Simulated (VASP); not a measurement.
KI (rock salt) is relaxed at rising pressure, each step from the one before. Symmetry mostly holds the structure type, and other phases were not tried. The mesh follows the cell, and a change of mesh leaves a small step in the series.

Given:

```
CELL_PARAMETERS angstrom
      0.00000     3.51012     3.51012
      3.51012     0.00000     3.51012
      3.51012     3.51012     0.00000
ATOMIC_POSITIONS crystal
  K  0.00000 0.00000 0.00000
  I  0.50000 0.50000 0.50000
```

Calculation: PBEsol GGA, VASP's PBE PAW potentials (set 64) (plane waves; VASP). Settings: 500 eV cut-off, 7×7×7 Γ-centred mesh, Gaussian smearing of 0.050 eV, potentials K_sv I.

| P (GPa) | V (Å³/atom) | H − H(0) (eV/atom) | space group | k-mesh |
|---|---|---|---|---|
| 0 | 43.25 | 0.000 | Fm-3m | 7×7×7 |
| 5 | ___ | ___ | Fm-3m | 7×7×7 |
| 10 | 30.49 | 2.185 | Fm-3m | 7×7×7 |
| 20 | 26.44 | 3.948 | Fm-3m | 8×8×8 |
| 30 | ___ | ___ | Fm-3m | 8×8×8 |
| 45 | 21.63 | 7.648 | Fm-3m | 8×8×8 |

Question: Some entries are withheld; supply them.

Answer: 
- 5, V (Å³/atom): 34.32
- 5, H − H(0) (eV/atom): 1.180
- 30, V (Å³/atom): 24.03
- 30, H − H(0) (eV/atom): 5.517

Pressures at which the relaxation failed are left out.

The compound is KI in the rock salt structure.
